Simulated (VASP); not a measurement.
# ZnPt3 (Pm-3m) in VASP: single point with PBEsol

Aim: the single point of ZnPt3 with PBEsol.

Everything below comes from runs of VASP 6.6.1. Logs are shortened: lines on timing, memory, paths and dates and some standing lists are left out, and cuts for length are marked.

### Step 1. The cell of the first run

It takes space group Pm-3m (No. 221, cubic). Conventional cell: a = 3.829 Å, b = 3.829 Å, c = 3.829 Å, α = 90.00°, β = 90.00°, γ = 90.00°. Zn (site symmetry m-3m) has 12 Pt at 2.71 Å within 3.6 Å. Pt (site symmetry 4/mmm) has 4 Zn at 2.71 Å and 8 Pt at 2.71 Å within 3.6 Å.

### Step 2. Single point, PBEsol

File INCAR:

```
ALGO = Normal
EDIFF = 1E-6
ENCUT = 500
GGA = PS
GGA_COMPAT = False
ISIF = 2
ISMEAR = 0
LASPH = True
LCHARG = False
LREAL = False
LWAVE = False
NBANDS = 29
NELM = 120
PREC = Accurate
SIGMA = 0.1782
```

File KPOINTS:

```
k-points
0
Gamma
  9 9 9
```

File POSCAR:

```
ZnPt3
1.0
    3.8286640000      0.0000000000      0.0000000000
    0.0000000000      3.8286640000      0.0000000000
    0.0000000000      0.0000000000      3.8286640000
Zn Pt
1 3
Direct
    0.0000000000      0.0000000000      0.0000000000
    0.0000000000      0.5000000000      0.5000000000
    0.5000000000      0.0000000000      0.5000000000
    0.5000000000      0.5000000000      0.0000000000
```

Potentials or basis: VASP PAW PBE potentials, release 64 (Zn, Pt).

On the command line:

```sh
$ cat potpaw_PBE.64/Zn/POTCAR potpaw_PBE.64/Pt/POTCAR > POTCAR
$ mpirun -np 1 vasp_std > vasp.out
```

OUTCAR:

```text
EDIFF = 1E-6
   ENCUT = 500
   GGA = PS
   ISIF = 2
   ISMEAR = 0
   LASPH = True
   LREAL = False
   NELM = 120
   PREC = Accurate

 ion  position               nearest neighbor table
   1  0.000  0.000  0.000-   2 2.71   3 2.71   4 2.71   2 2.71   3 2.71   2 2.71   4 2.71   2 2.71
                             3 2.71   4 2.71   3 2.71   4 2.71
   2  0.000  0.500  0.500-   1 2.71   3 2.71   4 2.71   1 2.71   4 2.71   1 2.71   3 2.71   1 2.71
                             3 2.71   4 2.71   4 2.71   3 2.71
   3  0.500  0.000  0.500-   1 2.71   2 2.71   4 2.71   1 2.71   4 2.71   2 2.71   4 2.71   4 2.71
                             1 2.71   2 2.71   1 2.71   2 2.71
   4  0.500  0.500  0.000-   1 2.71   2 2.71   3 2.71   2 2.71   3 2.71   1 2.71   3 2.71   3 2.71
                             1 2.71   2 2.71   2 2.71   1 2.71

  LATTYP: Found a simple cubic cell.
 ALAT       =     3.8286640000

  Lattice vectors:

 A1 = (   3.8286640000,   0.0000000000,   0.0000000000)
 A2 = (   0.0000000000,   3.8286640000,   0.0000000000)
 A3 = (   0.0000000000,   0.0000000000,   3.8286640000)

Analysis of symmetry for initial positions (statically):
=====================================================================
 Subroutine PRICEL returns:
 Original cell was already a primitive cell.

 Routine SETGRP: Setting up the symmetry group for a
 simple cubic supercell.

 Subroutine GETGRP returns: Found 48 space group operations
 (whereof 48 operations were pure point group operations)
 out of a pool of 48 trial point group operations.

The static configuration has the point symmetry O_h .

Analysis of symmetry for dynamics (positions and initial velocities):
=====================================================================
 Subroutine PRICEL returns:
 Original cell was already a primitive cell.

 Routine SETGRP: Setting up the symmetry group for a
 simple cubic supercell.

 Subroutine GETGRP returns: Found 48 space group operations
 (whereof 48 operations were pure point group operations)
 out of a pool of 48 trial point group operations.

The dynamic configuration has the point symmetry O_h .

 Subroutine INISYM returns: Found 48 space group operations
 (whereof 48 operations are pure point group operations),
 and found     1 'primitive' translations

----------------------------------------------------------------------------------------

                                     Primitive cell

  volume of cell :      56.1231

  direct lattice vectors                    reciprocal lattice vectors
     3.828664000  0.000000000  0.000000000     0.261187715  0.000000000  0.000000000
     0.000000000  3.828664000  0.000000000     0.000000000  0.261187715  0.000000000
     0.000000000  0.000000000  3.828664000     0.000000000  0.000000000  0.261187715

  length of vectors
     3.828664000  3.828664000  3.828664000     0.261187715  0.261187715  0.261187715

  position of ions in fractional coordinates (direct lattice)
     0.000000000  0.000000000  0.000000000
     0.000000000  0.500000000  0.500000000
     0.500000000  0.000000000  0.500000000
     0.500000000  0.500000000  0.000000000

  ion indices of the primitive-cell ions
   primitive index   ion index
                 1           1
                 2           2
                 3           3
                 4           4

----------------------------------------------------------------------------------------

 KPOINTS: k-points

Automatic generation of k-mesh.
 Grid dimensions read from file:
 generate k-points for:    9    9    9

 Generating k-lattice:

  Cartesian coordinates                     Fractional coordinates (reciprocal lattice)
     0.029020857  0.000000000  0.000000000     0.111111111  0.000000000  0.000000000
     0.000000000  0.029020857  0.000000000     0.000000000  0.111111111  0.000000000
     0.000000000  0.000000000  0.029020857     0.000000000  0.000000000  0.111111111

  Length of vectors
     0.029020857  0.029020857  0.029020857

  Shift w.r.t. Gamma in fractional coordinates (k-lattice)
     0.000000000  0.000000000  0.000000000

 Subroutine IBZKPT returns following result:
 ===========================================

 Found     35 irreducible k-points:

 Following reciprocal coordinates:
            Coordinates               Weight
  0.000000  0.000000  0.000000      1.000000
  0.111111  0.000000  0.000000      6.000000
  0.222222  0.000000  0.000000      6.000000
  0.333333  0.000000  0.000000      6.000000
  0.444444  0.000000  0.000000      6.000000
  0.111111  0.111111  0.000000     12.000000
[... 16 lines left out ...]
  0.333333  0.333333  0.111111     24.000000
  0.444444  0.333333  0.111111     48.000000
 [... further k-points ...]
   k-points           NKPTS =     35   k-points in BZ     NKDIM =     35   number of bands    NBANDS=     29
   number of dos      NEDOS =    301   number of ions     NIONS =      4
   total plane-waves  NPLWV =  21952
   dimension x,y,z NGX =    28 NGY =   28 NGZ =   28
   dimension x,y,z NGXF=    56 NGYF=   56 NGZF=   56
   ions per type =               1   3
   NGX,Y,Z   is equivalent  to a cutoff of  12.16, 12.16, 12.16 a.u.
   NGXF,Y,Z  is equivalent  to a cutoff of  24.32, 24.32, 24.32 a.u.
 SYSTEM =  unknown system
   PREC   = accura    normal or accurate (medium, high low for compatibility)
   ISTART =      0    job   : 0-new  1-cont  2-samecut
   ICHARG =      2    charge: 1-file 2-atom 10-const
   ISPIN  =      1    spin polarized calculation?
   LNONCOLLINEAR =      F non collinear calculations
   LSORBIT =      F    spin-orbit coupling
   LASPH  =      T    aspherical Exc in radial PAW
   ENCUT  =  500.0 eV  36.75 Ry    6.06 a.u.   6.98  6.98  6.98*2*pi/ulx,y,z
   NELM   =    120;   NELMIN=  2; NELMDL= -5     # of ELM steps
   EDIFF  = 0.1E-05   stopping-criterion for ELM
   LREAL  =      F    real-space projection
   EDIFFG = 0.1E-04   stopping-criterion for IOM
   NSW    =      0    number of steps for IOM
   IBRION =     -1    ionic relax: 0-MD 1-quasi-New 2-CG
   NFREE  =      0    steps in history (QN), initial steepest desc. (CG)
   ISIF   =      2    stress and relaxation
   ISYM   =      2    0-nonsym 1-usesym 2-fastsym
   POTIM  = 0.5000    time-step for ionic-motion
   TEBEG  =    0.0;   TEEND  =   0.0 temperature during run
   PSTRESS=    0.0 pullay stress
   NELECT =      42.0000    total number of electrons
   NUPDOWN=      -1.0000    fix difference up-down
   EMIN   =  10.00;   EMAX   =-10.00  energy-range for DOS
   EFERMI =   0.00;   METHOD = LEGACY
   ISMEAR =     0;   SIGMA  =   0.18  broadening in eV -4-tet -1-fermi 0-gaus
   EFERMI_NEDOS =   21; number of points for ismear=-14 and -15
   IALGO  =     38    algorithm
   IMIX   =      4    mixing-type and parameters
     AMIX     =   0.40;   BMIX     =  1.00
     AMIX_MAG =   1.60;   BMIX_MAG =  1.00
  volume/ion in A,a.u.               =      14.03        94.68
  Fermi-wavevector in a.u.,A,eV,Ry     =   1.486314  2.808727 30.057043  2.209130
  Thomas-Fermi vector in A             =   2.599616
   LORBIT       =      0    0 simple, 1 ext, 2 COOP (PROOUT), +10 PAW based schemes
   GGA     = PS    functional components
   LHFCALC =     F    Hartree Fock is set to
   AEXX    =    0.0000 exact exchange contribution
   IVDW    =     0    specifies the selected vdW correction
   LEPSILON=     F    determine dielectric tensor
   LRPA    =     F    only Hartree local field effects (RPA)
 non-spin polarized calculation
 Gauss-broadening in eV      SIGMA  =   0.18
  energy-cutoff  :      500.00
  volume of cell :       56.12
 maximum number of plane-waves:      1439
 NGX is ok and might be reduce to    28
   NGX = 13   NGY = 13   NGZ = 13

 number of electron      41.9999965 magnetization

 Free energy of the ion-electron system (eV)
  ---------------------------------------------------
  ext. energy  EPLUGINS =         0.00000000
  ---------------------------------------------------
  free energy    TOTEN  =       -23.71689423 eV

  energy without entropy =      -23.66414238  energy(sigma->0) =      -23.69051831

 E-fermi :   9.8591     XC(G=0): -13.5966

 val. band max:        9.8545936937   @ k =   0.1111   0.0000   0.0000
 cond. band min:       9.8797850019   @ k =   0.4444   0.4444   0.0000
 fundamental gap:      0.0251913083
 Fermi energy:         9.8591143620

 k-point     1 :       0.0000    0.0000    0.0000
  band No.  band energies     occupation
      1      -0.8461      2.00000
      2       2.1313      2.00000
      3       2.1313      2.00000
      4       2.2191      2.00000
      5       2.4070      2.00000
      6       2.4070      2.00000
[... 21 lines left out ...]
     28      19.9689      0.00000
     29      19.9689      0.00000

 k-point     2 :       0.1111    0.0000    0.0000
  band No.  band energies     occupation
      1      -0.6806      2.00000
      2       2.1769      2.00000
      3       2.2007      2.00000
      4       2.3335      2.00000
      5       2.4434      2.00000
      6       2.4632      2.00000
[... 21 lines left out ...]
     28      20.1035      0.00000
     29      20.1035      0.00000

 k-point     3 :       0.2222    0.0000    0.0000
  band No.  band energies     occupation
      1      -0.1970      2.00000
      2       2.2847      2.00000
      3       2.3768      2.00000
      4       2.5419      2.00000
      5       2.6175      2.00000
      6       2.6175      2.00000
[... 21 lines left out ...]
     28      20.0013      0.00000
     29      20.2094      0.00000

 k-point     4 :       0.3333    0.0000    0.0000
  band No.  band energies     occupation
      1       0.5567      2.00000
      2       2.3684      2.00000
      3       2.5752      2.00000
      4       2.6675      2.00000
      5       2.8205      2.00000
      6       2.8205      2.00000
[... 597 lines left out ...]
     28      21.3185      0.00000
     29      21.7561      0.00000

 k-point    23 :       0.3333    0.3333    0.1111
  band No.  band energies     occupation
      1       1.7155      2.00000
      2       2.6764      2.00000
      3       2.7110      2.00000
      4       2.9414      2.00000
      5       3.0144      2.00000
      6       3.0500      2.00000
[... 21 lines left out ...]
     28      20.1677      0.00000
     29      22.4593      0.00000

 k-point    24 :       0.4444    0.3333    0.1111
  band No.  band energies     occupation
      1       2.2825      2.00000
      2       2.6291      2.00000
      3       2.7788      2.00000
      4       2.9537      2.00000
      5       3.0802      2.00000
      6       3.2314      2.00000
[... 21 lines left out ...]
     28      20.4939      0.00000
     29      21.3338      0.00000

 [... further k-points ...]

------------------------ aborting loop because EDIFF is reached ----------------------------------------

  FORCE on cell =-STRESS in cart. coord.  units (eV):
  Direction    XX          YY          ZZ          XY          YZ          ZX
  --------------------------------------------------------------------------------------
  -------------------------------------------------------------------------------------
  Total        3.4189801      3.4189801      3.4189801      0.0000000      0.0000000     -0.0000000
  in kB       97.6035011     97.6035011     97.6035011      0.0000000      0.0000000     -0.0000000
  external PRESSURE =      97.6035011 kB  Pullay stress =       0.0000000 kB

 VOLUME and BASIS-vectors are now :
 -----------------------------------------------------------------------------
  energy-cutoff  :      500.00
  volume of cell :       56.12
      direct lattice vectors                 reciprocal lattice vectors
     3.828664000  0.000000000  0.000000000     0.261187715  0.000000000  0.000000000
     0.000000000  3.828664000  0.000000000     0.000000000  0.261187715  0.000000000
     0.000000000  0.000000000  3.828664000     0.000000000  0.000000000  0.261187715

 POSITION                                       TOTAL-FORCE (eV/Angst)
 -----------------------------------------------------------------------------------
      0.00000      0.00000      0.00000         0.000000      0.000000      0.000000
      0.00000      1.91433      1.91433         0.000000      0.000000      0.000000
      1.91433      0.00000      1.91433         0.000000      0.000000      0.000000
      1.91433      1.91433      0.00000         0.000000      0.000000      0.000000
 -----------------------------------------------------------------------------------
    total drift:                                0.000000      0.000000      0.000000

  FREE ENERGIE OF THE ION-ELECTRON SYSTEM (eV)
  ---------------------------------------------------
  free  energy   TOTEN  =       -23.7168942339 eV

  energy  without entropy=      -23.6641423787  energy(sigma->0) =      -23.69051831
```

Run time: 34 s. Hardware: 1 thread of Intel Xeon (Emerald Rapids), shared host; peak memory 0.18 GiB.

What came out:

* Free energy: -23.7169 eV
* Pressure: 9.8 GPa
* Band gap on the k mesh: zero (bands 21 and 22 overlap by 1.11 eV)

Caveat: the cell stands under pressure; the PAW data sets were made with another functional, which shifts forces and pressure a little; spin-orbit coupling is left out, which moves the levels of the heavy elements.

The gap in the log of VASP goes by the Fermi energy; the results here count the filled bands.